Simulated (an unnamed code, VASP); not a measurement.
## TiO2 (CdI2 type (invented)): VASP beside the unnamed code

Aim: how closely do two programs agree when they are given the same cell, functional and k mesh? The cell is generated by rule, not measured, and may not be a known phase. The cell is taken from a series of runs on this material, whose earlier steps may have relaxed, scaled, displaced or heated it; both programs get it as it stands.

Program: the unnamed code. Level of theory: plane waves, with VASP 6.6.1 beside it; PBE. Results are calculated unless marked as measured.

## 1. Set-up

It takes space group P-3m1 (No. 164, trigonal). The conventional cell has a = 2.991 Å, b = 2.991 Å, c = 5.497 Å, α = 90.00°, β = 90.00°, γ = 120.00°. Nearest to Ti lie 6 O at 1.98 Å. Nearest to O lie 3 Ti at 1.98 Å. Farther neighbours and most contacts between anions are not listed.

## 2. VASP: zone-centre phonons, PBE

Second derivatives magnify differences that forces hide, and they need a tight electronic threshold.

Lines of VASP's logs that name or quote its potential files are left out.

INCAR reads:

```
SYSTEM = TiO2
PREC = Accurate
ENCUT = 600
EDIFF = 1E-08
NELM = 120
ISMEAR = 0
SIGMA = 0.01
LREAL = .FALSE.
ALGO = Normal
GGA = PE
NBANDS = 18
LASPH = .TRUE.
LORBIT = 11
LWAVE = .FALSE.
LCHARG = .FALSE.
ISIF = 2
IBRION = 8
LEPSILON = .TRUE.
GGA_COMPAT = .FALSE.
EFERMI = MIDGAP
KPAR = 2
```

POSCAR reads:

```
TiO2
1.0
    2.9907468134      0.0000000003      0.0000000000
   -1.4953734069      2.5900627165      0.0000000000
    0.0000000000      0.0000000000      5.4967381450
Ti O
1 2
Direct
    0.0000000000      0.0000000000      0.0000000000
    0.3333333333      0.6666666667      0.1754543007
    0.6666666667      0.3333333333      0.8245456993
```

KPOINTS reads:

```
Automatic mesh
0
Gamma
9 9 4
0 0 0
```

PAW data sets: Ti_sv and O (PBE family, release 64).

Launch:

```console
mpirun -np 2 vasp_std
```

Numbers of over 12 decimals in the logs are rounded to 6 here.

The log of the run:

```text
[banner, memory and clock lines left out]
running    2 mpi-ranks, on    1 nodes
 distrk:  each k-point on    1 cores,    2 groups
 distr:  one band on    1 cores,    1 groups

 POSCAR found type information on POSCAR TiO
 POSCAR found :  2 types and       3 ions
 LDA part: xc-table for (Slater+PW92), standard interpolation
 POSCAR, INCAR and KPOINTS ok, starting setup
 FFT: planning ... GRIDC
 FFT: planning ... GRID_SOFT
 FFT: planning ... GRID
 WAVECAR not read
 entering main loop
       N       E                     dE             d eps       ncg     rms          rms(c)
DAV:   1     0.275553239291E+03    0.27555E+03   -0.14039E+04  1558   0.160E+03
DAV:   2    -0.658717561252E+01   -0.28214E+03   -0.27001E+03  1742   0.422E+02
DAV:   3    -0.335605848368E+02   -0.26973E+02   -0.26719E+02  1808   0.136E+02
DAV:   4    -0.348334188785E+02   -0.12728E+01   -0.12713E+01  2276   0.267E+01
DAV:   5    -0.348581074937E+02   -0.24689E-01   -0.24683E-01  1914   0.351E+00    0.219E+01
DAV:   6    -0.273095160300E+02    0.75486E+01   -0.46276E+01  1870   0.805E+01    0.980E+00
DAV:   7    -0.266956084206E+02    0.61391E+00   -0.12109E+01  1742   0.326E+01    0.695E+00
DAV:   8    -0.265008066051E+02    0.19480E+00   -0.80038E-01  1722   0.106E+01    0.284E+00
DAV:   9    -0.265512852662E+02   -0.50479E-01   -0.46504E-01  1894   0.709E+00    0.217E+00
DAV:  10    -0.265048718724E+02    0.46413E-01   -0.20794E-01  1670   0.492E+00    0.656E-01
DAV:  11    -0.265015213528E+02    0.33505E-02   -0.20055E-02  1762   0.178E+00    0.162E-01
DAV:  12    -0.265013786703E+02    0.14268E-03   -0.17328E-03  1674   0.527E-01    0.752E-02
DAV:  13    -0.265014086674E+02   -0.29997E-04   -0.14872E-04  1740   0.121E-01    0.675E-02
DAV:  14    -0.265013629946E+02    0.45673E-04   -0.28680E-04  1624   0.199E-01    0.145E-02
DAV:  15    -0.265013627219E+02    0.27264E-06   -0.12897E-05  1670   0.350E-02    0.448E-03
DAV:  16    -0.265013627070E+02    0.14898E-07   -0.19494E-06  1740   0.157E-02    0.168E-03
DAV:  17    -0.265013627285E+02   -0.21417E-07   -0.89740E-08  1796   0.329E-03    0.118E-03
DAV:  18    -0.265013626628E+02    0.65658E-07   -0.44077E-08  1264   0.237E-03    0.315E-04
DAV:  19    -0.265013626672E+02   -0.43910E-08   -0.58398E-09   796   0.790E-04
   1 F= -.26501363E+02 E0= -.26501363E+02  d E =0.000000E+00
 Linear response reoptimize wavefunctions to high precision
DAV:   1    -0.265013626685E+02   -0.13374E-08   -0.14340E-09   916   0.346E-04
DAV:   2    -0.265013626686E+02   -0.73214E-10   -0.26188E-10   786   0.142E-04
 Linear response G [H, r] |phi>, progress :
  Direction:   1
       N       E                     dE             d eps       ncg     rms
RMM:   1    -0.100082641451E+03   -0.10008E+03   -0.22906E+03  1767   0.910E+02
RMM:   2    -0.928714853115E+02    0.72112E+01   -0.64542E+01  2801   0.721E+01
RMM:   3    -0.953620350652E+02   -0.24905E+01   -0.19143E+01  3626   0.235E+01
RMM:   4    -0.960179486423E+02   -0.65591E+00   -0.34907E+00  3973   0.957E+00
RMM:   5    -0.961372264772E+02   -0.11928E+00   -0.65180E-01  4007   0.445E+00
RMM:   6    -0.961722220089E+02   -0.34996E-01   -0.21981E-01  4036   0.231E+00
RMM:   7    -0.961819481286E+02   -0.97261E-02   -0.67540E-02  4028   0.114E+00
RMM:   8    -0.961849847396E+02   -0.30366E-02   -0.23627E-02  4010   0.638E-01
RMM:   9    -0.961863876490E+02   -0.14029E-02   -0.15140E-02  4011   0.366E-01
RMM:  10    -0.961868486938E+02   -0.46104E-03   -0.27791E-02  3990   0.219E-01
RMM:  11    -0.961871803509E+02   -0.33166E-03   -0.14558E-02  3909   0.134E-01
RMM:  12    -0.961873614559E+02   -0.18111E-03   -0.13893E-02  3870   0.880E-02
RMM:  13    -0.961874633871E+02   -0.10193E-03   -0.89553E-03  3814   0.589E-02
RMM:  14    -0.961875441699E+02   -0.80783E-04   -0.78465E-03  3749   0.408E-02
[...]
RMM:  21    -0.961876752328E+02   -0.52758E-05   -0.17373E-03  3155   0.547E-03
RMM:  22    -0.961876788927E+02   -0.36600E-05   -0.14050E-03  3042   0.435E-03
RMM:  23    -0.961876810948E+02   -0.22021E-05   -0.11181E-03  2970   0.348E-03
RMM:  24    -0.961876832028E+02   -0.21080E-05   -0.91727E-04  2874   0.281E-03
RMM:  25    -0.961876842924E+02   -0.10896E-05   -0.73049E-04  2781   0.228E-03
RMM:  26    -0.961876852106E+02   -0.91823E-06   -0.58947E-04  2705   0.186E-03
RMM:  27    -0.961876860033E+02   -0.79267E-06   -0.47325E-04  2691   0.153E-03
RMM:  28    -0.961876862537E+02   -0.25039E-06   -0.38135E-04  2617   0.126E-03
[...]
RMM:   4    -0.694472203203E+00    0.80390E-03   -0.15016E-02  7329   0.502E-01    0.277E-02
RMM:   5    -0.695209233864E+00   -0.73703E-03   -0.21425E-03  8110   0.193E-01    0.210E-02
RMM:   6    -0.696314992330E+00   -0.11058E-02   -0.26947E-04  7351   0.818E-02    0.876E-03
RMM:   7    -0.696247746012E+00    0.67246E-04   -0.11415E-04  8262   0.414E-02    0.199E-03
RMM:   8    -0.696221353379E+00    0.26393E-04   -0.46530E-05  8549   0.218E-02    0.103E-03
RMM:   9    -0.696207829486E+00    0.13524E-04   -0.29316E-05  8313   0.126E-02    0.704E-04
RMM:  10    -0.696246405309E+00   -0.38576E-04   -0.18252E-05  8058   0.834E-03    0.429E-04
RMM:  11    -0.696240331388E+00    0.60739E-05   -0.12329E-05  8734   0.543E-03    0.218E-04
RMM:  12    -0.696243263031E+00   -0.29316E-05   -0.81260E-06  8504   0.382E-03    0.244E-04
[...]
first order change of Fermi-energy   0.22043E-03
 force on displaced ion       1 direction 1 :  -1.238  -0.000   0.000
 Born effective charge ion    1 direction 1 :   7.067   0.000   0.000
 Linear response progress:
  Degree of freedom:   2/  4
       N       E                     dE             d eps       ncg     rms          rms(c)
RMM:   1    -0.944491478004E+00   -0.94449E+00    0.60543E-02  1576   0.125E+02
RMM:   2    -0.914593760562E+00    0.29898E-01   -0.15858E-01  2557   0.346E+00    0.296E-01
RMM:   3    -0.909840805761E+00    0.47530E-02   -0.27965E-02  2968   0.961E-01    0.160E-01
RMM:   4    -0.908814014337E+00    0.10268E-02   -0.18786E-02  3029   0.567E-01    0.384E-02
RMM:   5    -0.909592198220E+00   -0.77818E-03   -0.27637E-03  3385   0.219E-01    0.339E-02
RMM:   6    -0.910315047048E+00   -0.72285E-03   -0.23835E-04  3266   0.760E-02    0.205E-02
RMM:   7    -0.911561807978E+00   -0.12468E-02   -0.82227E-05  2976   0.565E-02    0.119E-02
RMM:   8    -0.911181364101E+00    0.38044E-03   -0.49028E-05  3094   0.328E-02    0.194E-03
RMM:   9    -0.911190204355E+00   -0.88403E-05    0.49365E-05  3451   0.169E-02    0.968E-04
RMM:  10    -0.911221648713E+00   -0.31444E-04    0.12520E-04  3577   0.917E-03    0.266E-04
RMM:  11    -0.911229166528E+00   -0.75178E-05    0.12721E-04  3711   0.553E-03    0.183E-04
RMM:  12    -0.911228507248E+00    0.65928E-06    0.11013E-04  3709   0.364E-03    0.201E-04
RMM:  13    -0.911232452547E+00   -0.39453E-05    0.95632E-05  3496   0.258E-03    0.102E-04
RMM:  14    -0.911235321326E+00   -0.28688E-05    0.82779E-05  3507   0.189E-03    0.584E-05
[...]
RMM:  37    -0.911235033409E+00   -0.15161E-07    0.60870E-06  1825   0.225E-05    0.162E-06
RMM:  38    -0.911235046633E+00   -0.13224E-07    0.54497E-06  1774   0.196E-05    0.202E-06
RMM:  39    -0.911235059263E+00   -0.12630E-07    0.48491E-06  1742   0.170E-05    0.234E-06
RMM:  40    -0.911235069548E+00   -0.10285E-07    0.43659E-06  1711   0.149E-05    0.263E-06
RMM:  41    -0.911235080277E+00   -0.10729E-07    0.38518E-06  1698   0.131E-05    0.289E-06
RMM:  42    -0.911235088999E+00   -0.87220E-08    0.34771E-06  1603   0.115E-05    0.309E-06
RMM:  43    -0.911235096943E+00   -0.79441E-08    0.30802E-06  1653   0.101E-05    0.330E-06
RMM:  44    -0.911235104435E+00   -0.74916E-08    0.27587E-06  1551   0.895E-06    0.345E-06
 first order change of Fermi-energy  -0.78000E-04
 force on displaced ion       1 direction 3 :   0.000  -0.000 -22.582
 Born effective charge ion    1 direction 3 :   0.000   0.000   1.536
 Linear response progress:
  Degree of freedom:   3/  4
       N       E                     dE             d eps       ncg     rms          rms(c)
RMM:   1    -0.373360214150E+00   -0.37336E+00    0.15658E-01 13531   0.400E+00
RMM:   2    -0.358214119538E+00    0.15146E-01   -0.15481E-02 11109   0.101E+00    0.178E-01
RMM:   3    -0.360392191709E+00   -0.21781E-02   -0.41671E-03 13117   0.337E-01    0.979E-02
RMM:   4    -0.362472041862E+00   -0.20799E-02   -0.10451E-03 12866   0.203E-01    0.248E-02
RMM:   5    -0.362769371124E+00   -0.29733E-03   -0.45708E-04 14859   0.936E-02    0.679E-03
RMM:   6    -0.362803359215E+00   -0.33988E-04   -0.90738E-05 14529   0.416E-02    0.430E-03
RMM:   7    -0.362752226117E+00    0.51133E-04   -0.23581E-05 14435   0.225E-02    0.181E-03
RMM:   8    -0.362766762493E+00   -0.14536E-04   -0.11586E-05 14853   0.118E-02    0.862E-04
RMM:   9    -0.362775460374E+00   -0.86979E-05    0.23813E-06 14841   0.613E-03    0.470E-04
RMM:  10    -0.362779471790E+00   -0.40114E-05   -0.91708E-07 14666   0.348E-03    0.221E-04
RMM:  11    -0.362777738035E+00    0.17338E-05    0.80446E-08 14780   0.200E-03    0.779E-05
RMM:  12    -0.362777569433E+00    0.16860E-06   -0.61059E-07 15003   0.115E-03    0.847E-05
RMM:  13    -0.362777691572E+00   -0.12214E-06   -0.29368E-07 14907   0.657E-04    0.180E-05
RMM:  14    -0.362777825917E+00   -0.13434E-06   -0.22886E-07 15112   0.382E-04    0.237E-05
RMM:  15    -0.362777786345E+00    0.39572E-07   -0.74452E-09 14960   0.220E-04    0.186E-05
RMM:  16    -0.362777755097E+00    0.31248E-07   -0.12577E-07 14809   0.133E-04    0.313E-06
RMM:  17    -0.362777725499E+00    0.29598E-07   -0.54901E-08 14943   0.766E-05    0.493E-06
RMM:  18    -0.362777727056E+00   -0.15571E-08   -0.21379E-08 14452   0.469E-05    0.105E-06
 first order change of Fermi-energy  -0.32641E+00
 force on displaced ion       2 direction 1 :  -7.207   0.001   0.001
 Born effective charge ion    2 direction 1 :  -3.534  -0.000  -0.000
 Linear response progress:
  Degree of freedom:   4/  4
       N       E                     dE             d eps       ncg     rms          rms(c)
RMM:   1    -0.397988477515E+00   -0.39799E+00    0.14443E-01  3436   0.384E+00
RMM:   2    -0.382276683854E+00    0.15712E-01   -0.12951E-02  3000   0.862E-01    0.265E-01
RMM:   3    -0.383553593156E+00   -0.12769E-02   -0.23799E-03  3103   0.288E-01    0.142E-01
RMM:   4    -0.384858738725E+00   -0.13051E-02   -0.96982E-04  2969   0.202E-01    0.676E-02
RMM:   5    -0.385126983198E+00   -0.26824E-03   -0.42498E-04  3317   0.119E-01    0.283E-02
RMM:   6    -0.385096171104E+00    0.30812E-04   -0.92305E-05  3415   0.628E-02    0.104E-02
RMM:   7    -0.385067554491E+00    0.28617E-04   -0.45605E-05  3635   0.317E-02    0.946E-03
RMM:   8    -0.385017081233E+00    0.50473E-04   -0.93350E-06  3282   0.215E-02    0.274E-03
RMM:   9    -0.385035514019E+00   -0.18433E-04   -0.53816E-06  3624   0.976E-03    0.949E-04
RMM:  10    -0.385036810799E+00   -0.12968E-05   -0.33473E-06  3520   0.514E-03    0.364E-04
RMM:  11    -0.385038666018E+00   -0.18552E-05    0.58639E-07  3676   0.287E-03    0.137E-04
RMM:  12    -0.385038298157E+00    0.36786E-06    0.88717E-07  3706   0.143E-03    0.831E-05
RMM:  13    -0.385038313475E+00   -0.15318E-07   -0.28841E-07  3767   0.781E-04    0.514E-05
RMM:  14    -0.385038433714E+00   -0.12024E-06    0.52169E-07  3681   0.414E-04    0.358E-05
RMM:  15    -0.385038537029E+00   -0.10331E-06    0.65879E-08  3815   0.254E-04    0.200E-05
RMM:  16    -0.385038540098E+00   -0.30687E-08    0.15062E-07  3679   0.145E-04    0.127E-05
RMM:  17    -0.385038549373E+00   -0.92751E-08   -0.16975E-09  3816   0.749E-05    0.123E-05
 first order change of Fermi-energy  -0.54748E+00
 force on displaced ion       2 direction 3 :  -0.000  -0.000 -15.435
 Born effective charge ion    2 direction 3 :  -0.000   0.000  -0.768
 Born effective charges drift removed
 Linear response finished
```

(Continued in part 2 of 2.)

[Lines on the potential files, build, host, timing and source positions are cut from VASP's logs without a mark.]

[Logs are printed without paths, hosts, clocks, repeated set-up lines and the standing remarks that a program may print on its own settings, such as how far it seeks lower states.]

[Hosts, paths, dates, database ids (printed as entryN), source tags and the programs' standing remarks are cut or masked in the printed files.]

[VASP runs that did not converge can be left out without a line of their own.]
